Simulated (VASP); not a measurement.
Computed with PBE GGA, VASP's PBE PAW potentials (set 64) (plane waves; VASP 6.6.1).

Input for VASP

File POSCAR:
```
NbC(100) slab
1
    3.1696792335     0.0000000000     0.0000000000
    0.0000000000     3.1696792335    -0.0000000000
   -0.0000000000    -0.0000000000    32.9727098506
Nb C
8 8
Direct
  0.0000000000   0.5000000000   0.2620890000
  0.5000000000   0.0000000000   0.3300640000
  0.0000000000   0.5000000000   0.3980380000
  0.5000000000   0.0000000000   0.4660130000
  0.0000000000   0.5000000000   0.5339870000
  0.5000000000   0.0000000000   0.6019620000
  0.0000000000   0.5000000000   0.6699360000
  0.5000000000   0.0000000000   0.7379110000
  0.0000000000   0.5000000000   0.3300640000
  0.5000000000   0.0000000000   0.2620890000
  0.0000000000   0.5000000000   0.4660130000
  0.5000000000   0.0000000000   0.3980380000
  0.0000000000   0.5000000000   0.6019620000
  0.5000000000   0.0000000000   0.5339870000
  0.0000000000   0.5000000000   0.7379110000
  0.5000000000   0.0000000000   0.6699360000
```

### KPOINTS
```
Automatic mesh
0
Gamma
9 9 1
0 0 0
```

INCAR:
```
SYSTEM = NbC(100) slab
PREC = Normal; ENCUT = 450; LREAL = .FALSE.
LASPH = .TRUE.
EDIFF = 1E-5; NELM = 100; NELMIN = 4
ALGO = Normal; LMAXMIX = 4
ISMEAR = 1; SIGMA = 0.1
GGA = PE
IBRION = 2; NSW = 50; ISIF = 2
EDIFFG = -0.03
LWAVE = .TRUE.; LCHARG = .FALSE.
DIPOL = 0.5 0.5 0.5
LDIPOL = .TRUE.; IDIPOL = 3
```

POTCAR, in this order: Nb_sv C (PBE.64 set). Program: vasp_std.

Output

### OSZICAR
```
...
DAV:  19    -0.162145726883E+03   -0.36586E-03   -0.17150E-04  2604   0.359E-02    0.179E-02
DAV:  20    -0.162146049856E+03   -0.32297E-03   -0.90918E-05  2476   0.382E-02    0.805E-03
DAV:  21    -0.162146165606E+03   -0.11575E-03   -0.29616E-05  2116   0.195E-02    0.514E-03
DAV:  22    -0.162146218438E+03   -0.52833E-04   -0.88305E-06  1948   0.138E-02    0.323E-03
DAV:  23    -0.162146249985E+03   -0.31547E-04   -0.48528E-06  1876   0.869E-03    0.297E-03
DAV:  24    -0.162146261197E+03   -0.11212E-04   -0.22040E-06  1796   0.655E-03    0.213E-03
DAV:  25    -0.162146278198E+03   -0.17001E-04   -0.17204E-06  1780   0.585E-03    0.162E-03
DAV:  26    -0.162146286684E+03   -0.84867E-05   -0.18967E-06  1820   0.398E-03
   1 F= -.16214629E+03 E0= -.16214366E+03  d E =-.162146E+03
       N       E                     dE             d eps       ncg     rms          rms(c)
DAV:   1    -0.161447901113E+03    0.69838E+00   -0.15278E+02  2678   0.612E+01    0.351E+00
DAV:   2    -0.162968486715E+03   -0.15206E+01   -0.15637E+01  3071   0.167E+01    0.255E+00
DAV:   3    -0.163107219780E+03   -0.13873E+00   -0.10001E+01  3540   0.105E+01    0.255E+00
DAV:   4    -0.162574901882E+03    0.53232E+00   -0.23716E+00  3754   0.578E+00    0.893E-01
DAV:   5    -0.162584675406E+03   -0.97735E-02   -0.20849E-01  3524   0.209E+00    0.562E-01
DAV:   6    -0.162579744622E+03    0.49308E-02   -0.58591E-02  3611   0.124E+00    0.257E-01
DAV:   7    -0.162579681124E+03    0.63498E-04   -0.17425E-02  3804   0.727E-01    0.146E-01
DAV:   8    -0.162579393140E+03    0.28798E-03   -0.45744E-03  3924   0.388E-01    0.666E-02
DAV:   9    -0.162579434979E+03   -0.41839E-04   -0.74004E-04  3515   0.137E-01    0.331E-02
DAV:  10    -0.162579485453E+03   -0.50473E-04   -0.12866E-04  3124   0.589E-02    0.156E-02
DAV:  11    -0.162579516486E+03   -0.31033E-04   -0.36032E-05  2242   0.292E-02    0.685E-03
DAV:  12    -0.162579535444E+03   -0.18958E-04   -0.10336E-05  1844   0.166E-02    0.321E-03
DAV:  13    -0.162579552418E+03   -0.16974E-04   -0.44371E-06  1818   0.105E-02    0.294E-03
DAV:  14    -0.162579564601E+03   -0.12183E-04   -0.22177E-06  1700   0.800E-03    0.189E-03
DAV:  15    -0.162579578313E+03   -0.13712E-04   -0.32194E-06  1820   0.632E-03    0.962E-04
DAV:  16    -0.162579586744E+03   -0.84316E-05   -0.13572E-06  1684   0.545E-03
   2 F= -.16257959E+03 E0= -.16257912E+03  d E =-.433300E+00
       N       E                     dE             d eps       ncg     rms          rms(c)
DAV:   1    -0.162577925499E+03    0.16528E-02   -0.10425E+00  2651   0.477E+00    0.223E-01
DAV:   2    -0.162599799278E+03   -0.21874E-01   -0.17924E-01  3196   0.165E+00    0.503E-01
DAV:   3    -0.162583869941E+03    0.15929E-01   -0.10364E-01  3226   0.141E+00    0.148E-01
DAV:   4    -0.162583742959E+03    0.12698E-03   -0.59203E-03  3683   0.370E-01    0.913E-02
DAV:   5    -0.162583674241E+03    0.68718E-04   -0.15403E-03  3428   0.230E-01    0.571E-02
DAV:   6    -0.162583642571E+03    0.31670E-04   -0.39464E-04  3603   0.124E-01    0.193E-02
DAV:   7    -0.162583638743E+03    0.38281E-05   -0.89219E-05  3036   0.577E-02
   3 F= -.16258364E+03 E0= -.16258292E+03  d E =-.437352E+00
       N       E                     dE             d eps       ncg     rms          rms(c)
DAV:   1    -0.162576139225E+03    0.75033E-02   -0.33618E+00  2534   0.931E+00    0.291E-01
DAV:   2    -0.162597082005E+03   -0.20943E-01   -0.22604E-01  3064   0.231E+00    0.245E-01
DAV:   3    -0.162601904104E+03   -0.48221E-02   -0.96813E-02  3731   0.113E+00    0.334E-01
DAV:   4    -0.162595624287E+03    0.62798E-02   -0.35421E-02  3665   0.775E-01    0.117E-01
DAV:   5    -0.162595679736E+03   -0.55449E-04   -0.28198E-03  3644   0.267E-01    0.863E-02
DAV:   6    -0.162595584816E+03    0.94921E-04   -0.94346E-04  3284   0.182E-01    0.280E-02
DAV:   7    -0.162595580375E+03    0.44412E-05   -0.21129E-04  3484   0.688E-02    0.133E-02
DAV:   8    -0.162595580163E+03    0.21192E-06   -0.27265E-05  1996   0.324E-02
   4 F= -.16259558E+03 E0= -.16259547E+03  d E =-.119414E-01
       N       E                     dE             d eps       ncg     rms          rms(c)
DAV:   1    -0.162592996239E+03    0.25841E-02   -0.76974E-01  2527   0.445E+00    0.135E-01
DAV:   2    -0.162597602547E+03   -0.46063E-02   -0.50470E-02  3065   0.110E+00    0.105E-01
DAV:   3    -0.162598766347E+03   -0.11638E-02   -0.18702E-02  3707   0.508E-01    0.157E-01
DAV:   4    -0.162597436830E+03    0.13295E-02   -0.83784E-03  3601   0.365E-01    0.568E-02
DAV:   5    -0.162597443530E+03   -0.67000E-05   -0.60363E-04  3731   0.126E-01    0.424E-02
DAV:   6    -0.162597422929E+03    0.20601E-04   -0.21027E-04  3180   0.855E-02    0.122E-02
DAV:   7    -0.162597422542E+03    0.38768E-06   -0.37315E-05  2355   0.319E-02
   5 F= -.16259742E+03 E0= -.16259766E+03  d E =-.137838E-01
       N       E                     dE             d eps       ncg     rms          rms(c)
DAV:   1    -0.162597289060E+03    0.13387E-03   -0.34143E-02  2556   0.938E-01    0.279E-02
DAV:   2    -0.162597493370E+03   -0.20431E-03   -0.22456E-03  3162   0.232E-01    0.226E-02
DAV:   3    -0.162597539459E+03   -0.46089E-04   -0.77823E-04  3451   0.105E-01    0.322E-02
DAV:   4    -0.162597485310E+03    0.54149E-04   -0.35647E-04  2452   0.741E-02    0.122E-02
DAV:   5    -0.162597486396E+03   -0.10855E-05   -0.26979E-05  2082   0.287E-02
   6 F= -.16259749E+03 E0= -.16259780E+03  d E =-.138477E-01
       N       E                     dE             d eps       ncg     rms          rms(c)
DAV:   1    -0.162597462877E+03    0.22433E-04   -0.31950E-03  2600   0.290E-01    0.965E-03
DAV:   2    -0.162597482301E+03   -0.19424E-04   -0.21233E-04  3161   0.701E-02    0.548E-03
DAV:   3    -0.162597482856E+03   -0.55488E-06   -0.73188E-06  1688   0.149E-02    0.435E-03
DAV:   4    -0.162597484051E+03   -0.11952E-05   -0.13642E-05  1542   0.166E-02
   7 F= -.16259748E+03 E0= -.16259781E+03  d E =-.138453E-01
       N       E                     dE             d eps       ncg     rms          rms(c)
DAV:   1    -0.162596971773E+03    0.51108E-03   -0.14337E-01  2617   0.197E+00    0.742E-02
DAV:   2    -0.162599062824E+03   -0.20911E-02   -0.19177E-02  3220   0.608E-01    0.147E-01
DAV:   3    -0.162597888747E+03    0.11741E-02   -0.11665E-02  3298   0.417E-01    0.473E-02
DAV:   4    -0.162597842982E+03    0.45765E-04   -0.66024E-04  3579   0.110E-01    0.267E-02
DAV:   5    -0.162597846186E+03   -0.32042E-05   -0.84206E-05  2804   0.500E-02
   8 F= -.16259785E+03 E0= -.16259819E+03  d E =-.362135E-03
       N       E                     dE             d eps       ncg     rms          rms(c)
DAV:   1    -0.162597783746E+03    0.59236E-04   -0.99161E-03  2654   0.518E-01    0.207E-02
DAV:   2    -0.162597904306E+03   -0.12056E-03   -0.11497E-03  3211   0.152E-01    0.339E-02
DAV:   3    -0.162597849371E+03    0.54935E-04   -0.66852E-04  3138   0.102E-01    0.147E-02
DAV:   4    -0.162597844276E+03    0.50951E-05   -0.50277E-05  1890   0.306E-02
   9 F= -.16259784E+03 E0= -.16259820E+03  d E =-.360225E-03
       N       E                     dE             d eps       ncg     rms          rms(c)
DAV:   1    -0.162597913062E+03   -0.63691E-04   -0.45567E-02  2540   0.885E-01    0.326E-02
DAV:   2    -0.162598010232E+03   -0.97169E-04   -0.13354E-03  3185   0.195E-01    0.272E-02
DAV:   3    -0.162598009402E+03    0.82913E-06   -0.18819E-04  3554   0.717E-02    0.177E-02
DAV:   4    -0.162598014178E+03   -0.47758E-05   -0.12995E-04  2164   0.445E-02    0.179E-02
DAV:   5    -0.162598014720E+03   -0.54217E-06   -0.20926E-04  2188   0.536E-02    0.155E-02
DAV:   6    -0.162598003961E+03    0.10759E-04   -0.60028E-05  2002   0.363E-02    0.414E-03
DAV:   7    -0.162598004412E+03   -0.45047E-06   -0.44619E-06  1470   0.122E-02
  10 F= -.16259800E+03 E0= -.16259830E+03  d E =-.160136E-03
```

OUTCAR:
```
------------------------ aborting loop because EDIFF is reached ----------------------------------------
  FORCE on cell =-STRESS in cart. coord.  units (eV):
  Direction    XX          YY          ZZ          XY          YZ          ZX
  --------------------------------------------------------------------------------------
  Total       -5.3253358     -5.3253358     -1.0708977      0.0000000     -0.0000000      0.0000000
  in kB      -25.7556379    -25.7556379     -5.1793265      0.0000000     -0.0000000      0.0000000
  external PRESSURE =     -18.8968674 kB  Pullay stress =       0.0000000 kB
  volume of cell :      331.27
      direct lattice vectors                 reciprocal lattice vectors
     3.169679234  0.000000000  0.000000000     0.315489337  0.000000000  0.000000000
     0.000000000  3.169679234  0.000000000     0.000000000  0.315489337  0.000000000
     0.000000000  0.000000000 32.972709851     0.000000000  0.000000000  0.030328111
 POSITION                                       TOTAL-FORCE (eV/Angst)
 -----------------------------------------------------------------------------------
      3.16968      1.58484      8.76063         0.000000      0.000000      0.002456
      1.58484      3.16968     10.89328         0.000000      0.000000      0.012759
      0.00000      1.58484     13.10349         0.000000      0.000000      0.010683
      1.58484      3.16968     15.38561         0.000000     -0.000000      0.003810
      3.16968      1.58484     17.58710         0.000000      0.000000     -0.003810
      1.58484      0.00000     19.86922         0.000000      0.000000     -0.010683
      0.00000      1.58484     22.07943         0.000000     -0.000000     -0.012759
      1.58484      0.00000     24.21208        -0.000000     -0.000000     -0.002456
      3.16968      1.58484     10.84855         0.000000     -0.000000      0.000298
      1.58484      0.00000      8.57956        -0.000000     -0.000000      0.019664
      3.16968      1.58484     15.34756         0.000000      0.000000      0.003922
      1.58484      0.00000     13.12307         0.000000      0.000000     -0.003758
      0.00000      1.58484     19.84964         0.000000     -0.000000      0.003758
      1.58484      3.16968     17.62515        -0.000000      0.000000     -0.003922
      3.16968      1.58484     24.39315         0.000000      0.000000     -0.019664
      1.58484      0.00000     22.12416         0.000000      0.000000     -0.000298
 -----------------------------------------------------------------------------------
    total drift:                                0.000000      0.000000     -0.000000
  FREE ENERGIE OF THE ION-ELECTRON SYSTEM (eV)
  ---------------------------------------------------
  free  energy   TOTEN  =      -162.5980044119 eV

  energy  without entropy=     -162.5988987002  energy(sigma->0) =     -162.59830251

 reached required accuracy - stopping structural energy minimisation
```
(Selected blocks of OUTCAR.)

CONTCAR:
```
NbC(100) slab
   1.00000000000000
     3.1696792335000001    0.0000000000000000    0.0000000000000000
     0.0000000000000000    3.1696792335000001    0.0000000000000000
     0.0000000000000000    0.0000000000000000   32.9727098505999976
  Nb              C
     8     8
Direct
     1.0000000000000000    0.5000000000000000    0.2656932942726106
     0.5000000000000000    1.0000000000000000    0.3303726863602102
     0.0000000000000000    0.5000000000000000    0.3974041605508674
     0.5000000000000000    1.0000000000000000    0.4666165874340935
     1.0000000000000000    0.5000000000000000    0.5333834125659066
     0.5000000000000000    0.0000000000000000    0.6025958394491329
     0.0000000000000000    0.5000000000000000    0.6696273136397899
     0.5000000000000000    0.0000000000000000    0.7343067057273894
     1.0000000000000000    0.5000000000000000    0.3290158982797444
     0.5000000000000000    0.0000000000000000    0.2602019325493307
     1.0000000000000000    0.5000000000000000    0.4654625386200547
     0.5000000000000000    0.0000000000000000    0.3979979205802553
     0.0000000000000000    0.5000000000000000    0.6020020794197448
     0.5000000000000000    1.0000000000000000    0.5345374613799453
     1.0000000000000000    0.5000000000000000    0.7397980674506694
     0.5000000000000000    0.0000000000000000    0.6709841017202557
```

At this cut-off the stress carries a Pulay error, which pulls relaxed volumes low.

The cell is a thin slab with vacuum, built from NbC (rock salt): (100) face.
